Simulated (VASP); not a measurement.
# MoPd (F-43m) in VASP: single point with PBE

Aim: the single point of MoPd with PBE.

Program: VASP 6.6.1. These are calculated values, not measurements. Logs are shortened: lines on timing, memory, paths and dates and some standing lists are left out, and cuts for length are marked.

### 1 The cell of the first run

The structure is cubic, space group F-43m (No. 216). Conventional cell: a = 5.677 Å, b = 5.677 Å, c = 5.677 Å, α = 90.00°, β = 90.00°, γ = 90.00°. Mo (site symmetry -43m) has 4 Pd at 2.46 Å within 3.2 Å. Pd (site symmetry -43m) has 4 Mo at 2.46 Å within 3.2 Å.

The cell was generated, and may not be a known phase.

### 2 Single point, PBE, collinear spin

The input, INCAR:

```
SYSTEM = MoPd
ALGO     = Normal         ! electronic algorithm
EDIFF    = 1E-6           ! SCF threshold, eV
ENCUT    = 500            ! plane-wave cutoff, eV
GGA      = PE             ! functional
GGA_COMPAT= .FALSE.      
ISIF     = 2              ! what is computed and relaxed
ISMEAR   = 0              ! smearing method
ISPIN    = 2              ! spin polarisation
LASPH    = .TRUE.         ! aspherical terms in the spheres
LCHARG   = .TRUE.         ! write CHGCAR
LELF     = .TRUE.         ! ELF
LMAXMIX  = 4              ! l up to which the mixer works
LORBIT   = 11             ! projections on sites
LREAL    = .FALSE.        ! projectors in reciprocal space
LVHAR    = .TRUE.       
LWAVE    = .FALSE.        ! write WAVECAR
MAGMOM   = 0.67 0         ! initial moments
NBANDS   = 23             ! bands
NELM     = 200            ! most SCF steps
PREC     = Accurate       ! precision mode
SIGMA    = 0.1            ! smearing width, eV
```

The input, KPOINTS:

```
k-points
0
G
  18 18 18
  0 0 0
```

The input, POSCAR:

```
MoPd
1.0
    0.0000000000      2.8384925253      2.8384925253
    2.8384925253      0.0000000000      2.8384925253
    2.8384925253      2.8384925253      0.0000000000
Mo Pd
1 1
Direct
    0.5000000000      0.5000000000      0.5000000000
    0.2500000000      0.2500000000      0.2500000000
```

Potentials or basis: VASP PAW PBE potentials, release 64 (Mo_sv, Pd).

Launch:

```console
$ cat potpaw_PBE.64/Mo_sv/POTCAR potpaw_PBE.64/Pd/POTCAR > POTCAR
$ mpirun -np 1 vasp_std > vasp.out
```

OUTCAR:

```text
SYSTEM = MoPd
   EDIFF = 1E-6
   ENCUT = 500
   GGA = PE
   ISIF = 2
   ISMEAR = 0
   ISPIN = 2
   LASPH = .TRUE.
   LORBIT = 11
   LREAL = .FALSE.
   NELM = 200
   PREC = Accurate

 ion  position               nearest neighbor table
   1  0.500  0.500  0.500-   2 2.46   2 2.46   2 2.46   2 2.46
   2  0.250  0.250  0.250-   1 2.46   1 2.46   1 2.46   1 2.46

  LATTYP: Found a face centered cubic cell.
 ALAT       =     5.6769850506

  Lattice vectors:

 A1 = (   0.0000000000,   2.8384925253,   2.8384925253)
 A2 = (   2.8384925253,   0.0000000000,   2.8384925253)
 A3 = (   2.8384925253,   2.8384925253,   0.0000000000)

Analysis of symmetry for initial positions (statically):
=====================================================================
 Subroutine PRICEL returns:
 Original cell was already a primitive cell.

 Routine SETGRP: Setting up the symmetry group for a
 face centered cubic supercell.

 Subroutine GETGRP returns: Found 24 space group operations
 (whereof 24 operations were pure point group operations)
 out of a pool of 48 trial point group operations.

The static configuration has the point symmetry T_d .

Analysis of symmetry for dynamics (positions and initial velocities):
=====================================================================
 Subroutine PRICEL returns:
 Original cell was already a primitive cell.

 Routine SETGRP: Setting up the symmetry group for a
 face centered cubic supercell.

 Subroutine GETGRP returns: Found 24 space group operations
 (whereof 24 operations were pure point group operations)
 out of a pool of 48 trial point group operations.

The dynamic configuration has the point symmetry T_d .

Analysis of structural, dynamic, and magnetic symmetry:
=====================================================================
 Subroutine PRICEL returns:
 Original cell was already a primitive cell.

 Routine SETGRP: Setting up the symmetry group for a
 face centered cubic supercell.

 Subroutine GETGRP returns: Found 24 space group operations
 (whereof 24 operations were pure point group operations)
 out of a pool of 48 trial point group operations.

The overall configuration has the point symmetry T_d .

 Subroutine INISYM returns: Found 24 space group operations
 (whereof 24 operations are pure point group operations),
 and found     1 'primitive' translations

----------------------------------------------------------------------------------------

                                     Primitive cell

  volume of cell :      45.7397

  direct lattice vectors                    reciprocal lattice vectors
     0.000000000  2.838492525  2.838492525    -0.176149839  0.176149839  0.176149839
     2.838492525  0.000000000  2.838492525     0.176149839 -0.176149839  0.176149839
     2.838492525  2.838492525  0.000000000     0.176149839  0.176149839 -0.176149839

  length of vectors
     4.014234626  4.014234626  4.014234626     0.305100470  0.305100470  0.305100470

  position of ions in fractional coordinates (direct lattice)
     0.500000000  0.500000000  0.500000000
     0.250000000  0.250000000  0.250000000

  ion indices of the primitive-cell ions
   primitive index   ion index
                 1           1
                 2           2

----------------------------------------------------------------------------------------

 KPOINTS: k-points

Automatic generation of k-mesh.
 Grid dimensions read from file:
 generate k-points for:   18   18   18

 Generating k-lattice:

  Cartesian coordinates                     Fractional coordinates (reciprocal lattice)
    -0.009786102  0.009786102  0.009786102     0.055555556  0.000000000  0.000000000
     0.009786102 -0.009786102  0.009786102     0.000000000  0.055555556  0.000000000
     0.009786102  0.009786102 -0.009786102     0.000000000  0.000000000  0.055555556

  Length of vectors
     0.016950026  0.016950026  0.016950026

  Shift w.r.t. Gamma in fractional coordinates (k-lattice)
     0.000000000  0.000000000  0.000000000

 Subroutine IBZKPT returns following result:
 ===========================================

 Found    195 irreducible k-points:

 Following reciprocal coordinates:
            Coordinates               Weight
  0.000000  0.000000  0.000000      1.000000
  0.055556  0.000000  0.000000      8.000000
  0.111111  0.000000  0.000000      8.000000
  0.166667  0.000000  0.000000      8.000000
  0.222222  0.000000  0.000000      8.000000
  0.277778  0.000000  0.000000      8.000000
[... 16 lines left out ...]
 -0.277778  0.055556  0.000000     24.000000
 -0.222222  0.055556  0.000000     24.000000
 [... further k-points ...]
   k-points           NKPTS =    195   k-points in BZ     NKDIM =    195   number of bands    NBANDS=     23
   number of dos      NEDOS =    301   number of ions     NIONS =      2
   total plane-waves  NPLWV =  27000
   dimension x,y,z NGX =    30 NGY =   30 NGZ =   30
   dimension x,y,z NGXF=    60 NGYF=   60 NGZF=   60
   ions per type =               1   1
   NGX,Y,Z   is equivalent  to a cutoff of  12.42, 12.42, 12.42 a.u.
   NGXF,Y,Z  is equivalent  to a cutoff of  24.85, 24.85, 24.85 a.u.
 SYSTEM =  MoPd
   PREC   = accura    normal or accurate (medium, high low for compatibility)
   ISTART =      0    job   : 0-new  1-cont  2-samecut
   ICHARG =      2    charge: 1-file 2-atom 10-const
   ISPIN  =      2    spin polarized calculation?
   LNONCOLLINEAR =      F non collinear calculations
   LSORBIT =      F    spin-orbit coupling
   LASPH  =      T    aspherical Exc in radial PAW
   ENCUT  =  500.0 eV  36.75 Ry    6.06 a.u.   7.32  7.32  7.32*2*pi/ulx,y,z
   NELM   =    200;   NELMIN=  2; NELMDL= -5     # of ELM steps
   EDIFF  = 0.1E-05   stopping-criterion for ELM
   LREAL  =      F    real-space projection
   EDIFFG = 0.1E-04   stopping-criterion for IOM
   NSW    =      0    number of steps for IOM
   IBRION =     -1    ionic relax: 0-MD 1-quasi-New 2-CG
   NFREE  =      0    steps in history (QN), initial steepest desc. (CG)
   ISIF   =      2    stress and relaxation
   ISYM   =      2    0-nonsym 1-usesym 2-fastsym
   POTIM  = 0.5000    time-step for ionic-motion
   TEBEG  =    0.0;   TEEND  =   0.0 temperature during run
   PSTRESS=    0.0 pullay stress
   NELECT =      24.0000    total number of electrons
   NUPDOWN=      -1.0000    fix difference up-down
   EMIN   =  10.00;   EMAX   =-10.00  energy-range for DOS
   EFERMI =   0.00;   METHOD = LEGACY
   ISMEAR =     0;   SIGMA  =   0.10  broadening in eV -4-tet -1-fermi 0-gaus
   EFERMI_NEDOS =   21; number of points for ismear=-14 and -15
   IALGO  =     38    algorithm
   IMIX   =      4    mixing-type and parameters
     AMIX     =   0.40;   BMIX     =  1.00
     AMIX_MAG =   1.60;   BMIX_MAG =  1.00
  volume/ion in A,a.u.               =      22.87       154.33
  Fermi-wavevector in a.u.,A,eV,Ry     =   1.320426  2.495244 23.722105  1.743526
  Thomas-Fermi vector in A             =   2.450253
   LORBIT       =     11    0 simple, 1 ext, 2 COOP (PROOUT), +10 PAW based schemes
   GGA     = PE    functional components
   LHFCALC =     F    Hartree Fock is set to
   AEXX    =    0.0000 exact exchange contribution
   IVDW    =     0    specifies the selected vdW correction
   LEPSILON=     F    determine dielectric tensor
   LRPA    =     F    only Hartree local field effects (RPA)
 spin polarized calculation
 Gauss-broadening in eV      SIGMA  =   0.10
  energy-cutoff  :      500.00
  volume of cell :       45.74
 maximum number of plane-waves:      1211
 NGX is ok and might be reduce to    30
   NGX = 15   NGY = 15   NGZ = 15

 number of electron      23.9999996 magnetization       0.9444133

 Free energy of the ion-electron system (eV)
  ---------------------------------------------------
  ext. energy  EPLUGINS =         0.00000000
  ---------------------------------------------------
  free energy    TOTEN  =       -13.08042270 eV

  energy without entropy =      -13.06313313  energy(sigma->0) =      -13.07177791

 E-fermi :   6.3622     XC(G=0): -10.6909

 val. band max:        6.3611479411   @ k =  -0.4444   0.2222   0.1111
 cond. band min:       6.3645195316   @ k =   0.3889   0.1111   0.0000
 fundamental gap:      0.0033715905
 Fermi energy:         6.3621931563

 spin component 1

 k-point     1 :       0.0000    0.0000    0.0000
  band No.  band energies     occupation
      1     -54.9517      1.00000
      2     -29.0731      1.00000
      3     -29.0731      1.00000
      4     -29.0731      1.00000
      5       0.7845      1.00000
      6       1.8752      1.00000
[... 15 lines left out ...]
     22      19.4967      0.00000
     23      19.4967      0.00000
[... 575 lines left out ...]
      1     -54.9499      1.00000
      2     -29.0824      1.00000
      3     -29.0728      1.00000
      4     -29.0725      1.00000
      5       1.6043      1.00000
      6       1.6690      1.00000
[... 15 lines left out ...]
     22      20.2154      0.00000
     23      20.9911      0.00000

 [... further k-points ...]

 spin component 2

 k-point     1 :       0.0000    0.0000    0.0000
  band No.  band energies     occupation
      1     -54.4608      1.00000
      2     -28.5312      1.00000
      3     -28.5312      1.00000
      4     -28.5312      1.00000
      5       0.9885      1.00000
      6       2.0570      1.00000
[... 15 lines left out ...]
     22      19.6749      0.00000
     23      19.6749      0.00000
[... 575 lines left out ...]
      1     -54.4591      1.00000
      2     -28.5407      1.00000
      3     -28.5309      1.00000
      4     -28.5306      1.00000
      5       1.7798      1.00000
      6       1.8289      1.00000
[... 15 lines left out ...]
     22      20.3727      0.00000
     23      21.2593      0.00000

 [... further k-points ...]

------------------------ aborting loop because EDIFF is reached ----------------------------------------

  FORCE on cell =-STRESS in cart. coord.  units (eV):
  Direction    XX          YY          ZZ          XY          YZ          ZX
  --------------------------------------------------------------------------------------
  -------------------------------------------------------------------------------------
  Total        0.0076189      0.0076189      0.0076189     -0.0000000     -0.0000000      0.0000000
  in kB        0.2668761      0.2668761      0.2668761     -0.0000000     -0.0000000      0.0000000
  external PRESSURE =       0.2668761 kB  Pullay stress =       0.0000000 kB

 VOLUME and BASIS-vectors are now :
 -----------------------------------------------------------------------------
  energy-cutoff  :      500.00
  volume of cell :       45.74
      direct lattice vectors                 reciprocal lattice vectors
     0.000000000  2.838492525  2.838492525    -0.176149839  0.176149839  0.176149839
     2.838492525  0.000000000  2.838492525     0.176149839 -0.176149839  0.176149839
     2.838492525  2.838492525  0.000000000     0.176149839  0.176149839 -0.176149839

 POSITION                                       TOTAL-FORCE (eV/Angst)
 -----------------------------------------------------------------------------------
      2.83849      2.83849      2.83849        -0.000000     -0.000000     -0.000000
      1.41925      1.41925      1.41925         0.000000      0.000000      0.000000
 -----------------------------------------------------------------------------------
    total drift:                                0.000001      0.000001      0.000001

  FREE ENERGIE OF THE ION-ELECTRON SYSTEM (eV)
  ---------------------------------------------------
  free  energy   TOTEN  =       -13.0804227013 eV

  energy  without entropy=      -13.0631331263  energy(sigma->0) =      -13.07177791

 total charge

# of ion       s       p       d       tot
------------------------------------------
    1        2.347   6.092   3.886  12.324
    2        0.744   0.515   8.428   9.688
--------------------------------------------------
tot          3.091   6.607  12.314  22.012

 magnetization (x)

# of ion       s       p       d       tot
------------------------------------------
    1        0.011   0.009   0.739   0.759
    2       -0.009   0.060   0.021   0.072
--------------------------------------------------
tot          0.002   0.069   0.761   0.831
```

It took 12 min on 1 thread of Intel Xeon 8259CL, shared host; peak memory 0.39 GiB.

Results:

```
Free energy                                           : -13.0804 eV
Pressure                                              : 0.0 GPa
Net moment                                            : 0.94 μB per cell
Site moments                                          : Mo +0.76; Pd +0.07 μB
Valence electrons inside the program's atomic spheres : Mo 12.32; Pd 9.69
```
